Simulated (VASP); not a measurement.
Here is the system:

```xyz
64
Lattice="11.5674 0.0000 0.0000 0.0000 11.5674 0.0000 0.0000 0.0000 11.5674" Properties=species:S:1:pos:R:3 pbc="T T T"
Ge     5.7837     0.0000     0.0000
Ge     7.2296     1.4459     1.4459
Ge     8.6755     2.8918     0.0000
Ge    10.1215     4.3378     1.4459
Ge     8.6755     0.0000     2.8918
Ge    10.1215     1.4459     4.3378
Ge     0.0000     0.0000     0.0000
Ge     1.4459     1.4459     1.4459
Ge     2.8918     2.8918     0.0000
Ge     4.3378     4.3378     1.4459
Ge     5.7837     5.7837     0.0000
Ge     7.2296     7.2296     1.4459
Ge     8.6755     8.6755     0.0000
Ge    10.1215    10.1215     1.4459
Ge     2.8918     0.0000     2.8918
Ge     4.3378     1.4459     4.3378
Ge     5.7837     2.8918     2.8918
Ge     7.2344     4.3855     4.3784
Ge     8.6755     5.7837     2.8918
Ge    10.1215     7.2296     4.3378
Ge     5.7837     0.0000     5.7837
Ge     7.2296     1.4459     7.2296
Ge     8.6755     2.8918     5.7837
Ge    10.1215     4.3378     7.2296
Ge     8.6755     0.0000     8.6755
Ge    10.1215     1.4459    10.1215
Ge     0.0000     5.7837     0.0000
Ge     1.4459     7.2296     1.4459
Ge     2.8918     8.6755     0.0000
Ge     4.3378    10.1215     1.4459
Ge     0.0000     2.8918     2.8918
Ge     1.4459     4.3378     4.3378
Ge     2.8918     5.7837     2.8918
Ge     4.3486     7.2491     4.3419
Ge     5.7837     8.6755     2.8918
Ge     7.2296    10.1215     4.3378
Ge     0.0000     0.0000     5.7837
Ge     1.4459     1.4459     7.2296
Ge     2.8918     2.8918     5.7837
Ge     4.3502     4.3857     7.2465
Ge     7.2053     7.1878     7.2474
Ge     8.6755     8.6755     5.7837
Ge    10.1215    10.1215     7.2296
Ge     2.8918     0.0000     8.6755
Ge     4.3378     1.4459    10.1215
Ge     5.7837     2.8918     8.6755
Ge     7.2296     4.3378    10.1215
Ge     8.6755     5.7837     8.6755
Ge    10.1215     7.2296    10.1215
Ge     0.0000     8.6755     2.8918
Ge     1.4459    10.1215     4.3378
Ge     0.0000     5.7837     5.7837
Ge     1.4459     7.2296     7.2296
Ge     2.8918     8.6755     5.7837
Ge     4.3378    10.1215     7.2296
Ge     0.0000     2.8918     8.6755
Ge     1.4459     4.3378    10.1215
Ge     2.8918     5.7837     8.6755
Ge     4.3378     7.2296    10.1215
Ge     5.7837     8.6755     8.6755
Ge     7.2296    10.1215    10.1215
Ge     0.0000     8.6755     8.6755
Ge     1.4459    10.1215    10.1215
Sb     5.7783     5.7555     5.8231
```
Cell charge -2.

Calculation: PBE GGA, VASP's PBE PAW potentials (set 64) (plane waves; VASP 6.6.1). Settings: PREC = Normal, LREAL = Auto, ISYM = 0, NELECT = 259.0, EDIFF = 1E-5, 400 eV cut-off, 1×1×1 Γ-centred mesh, Gaussian smearing of 0.050 eV, potentials Ge Sb. Starting moments (MAGMOM): 64*0.0156. The cell's moment is fixed (NUPDOWN = 1).

The cell is charged, with a uniform compensating background. The supercell is sampled at Γ alone, which is coarse: total energies, pressure and levels can be off, energies of defects by several tenths of an eV.

### Question
The ions are relaxed. Which structure does the run end with?

### Answer

```xyz
64
Lattice="11.5674 0.0000 0.0000 0.0000 11.5674 0.0000 0.0000 0.0000 11.5674" Properties=species:S:1:pos:R:3 pbc="T T T"
Ge     5.7971    11.5604    11.5645
Ge     7.2317     1.4545     1.4572
Ge     8.6909     2.8756    11.5607
Ge    10.1167     4.3427     1.4520
Ge     8.6908    11.5536     2.8807
Ge    10.1183     1.4509     4.3400
Ge     0.0076    11.5539    11.5564
Ge     1.4341     1.4541     1.4515
Ge     2.9006     2.8767    11.5509
Ge     4.3261     4.3482     1.4469
Ge     5.7918     5.7696    11.5586
Ge     7.2182     7.2432     1.4417
Ge     8.6881     8.6657    11.5476
Ge    10.1129    10.1311     1.4525
Ge     2.9005    11.5525     2.8793
Ge     4.3269     1.4510     4.3478
Ge     5.7857     2.8571     2.8582
Ge     7.3177     4.2608     4.2587
Ge     8.7133     5.7882     2.8536
Ge    10.1231     7.2443     4.3477
Ge     5.7910    11.5566     5.7719
Ge     7.2165     1.4476     7.2385
Ge     8.7153     2.8518     5.7862
Ge    10.1244     4.3472     7.2428
Ge     8.6852    11.5497     8.6655
Ge    10.1123     1.4535    10.1306
Ge     0.0122     5.7737    11.5643
Ge     1.4337     7.2490     1.4553
Ge     2.8988     8.6677    11.5629
Ge     4.3209    10.1423     1.4513
Ge     0.0085     2.8756     2.8771
Ge     1.4223     4.3487     4.3479
Ge     2.8764     5.7576     2.8570
Ge     4.2281     7.3440     4.2475
Ge     5.8076     8.6924     2.8522
Ge     7.2172    10.1447     4.3491
Ge     0.0118    11.5583     5.7757
Ge     1.4332     1.4522     7.2484
Ge     2.8741     2.8539     5.7619
Ge     4.2212     4.2473     7.3497
Ge     7.3304     7.3473     7.3537
Ge     8.7137     8.6920     5.7617
Ge    10.1158    10.1421     7.2451
Ge     2.8994    11.5551     8.6695
Ge     4.3209     1.4490    10.1395
Ge     5.8057     2.8500     8.6955
Ge     7.2181     4.3467    10.1468
Ge     8.7173     5.7541     8.6993
Ge    10.1196     7.2461    10.1396
Ge     0.0189     8.6681     2.8803
Ge     1.4262    10.1478     4.3419
Ge     0.0073     5.7697     5.7720
Ge     1.4191     7.2415     7.2364
Ge     2.8708     8.6950     5.7825
Ge     4.3279    10.1456     7.2389
Ge     0.0195     2.8762     8.6703
Ge     1.4239     4.3444    10.1463
Ge     2.8671     5.7859     8.6990
Ge     4.3267     7.2421    10.1474
Ge     5.7843     8.6968     8.7001
Ge     7.2252    10.1485    10.1451
Ge     0.0023     8.6651     8.6650
Ge     1.4298    10.1325    10.1328
Sb     5.7922     5.7821     5.7940
```
Cell charge -2. The cell ends with 1.00 μB, on the first 30 sites 0.01 0.01 0.01 0.01 0.01 0.01 0.01 0.01 0.01 0.01 0.01 0.01 0.01 0.01 0.01 0.01 0.01 0.01 0.01 0.01 0.01 0.01 0.01 0.01 0.01 0.01 0.01 0.01 0.01 0.01 μB.

### Question
How much energy does the relaxation gain?

### Answer
The energy (σ→0) changes by -15.2 meV/atom, in 16 ionic steps.

The cell is a supercell with a defect, built from Ge (diamond): Sb_Ge, charge -2. Sb is a shallow donor in Ge, so the extra electrons fill conduction states of the host, spread over the cell, and this isn't a charge state bound to the defect. The relaxation is that of a heavily electron-doped small cell at fixed volume.
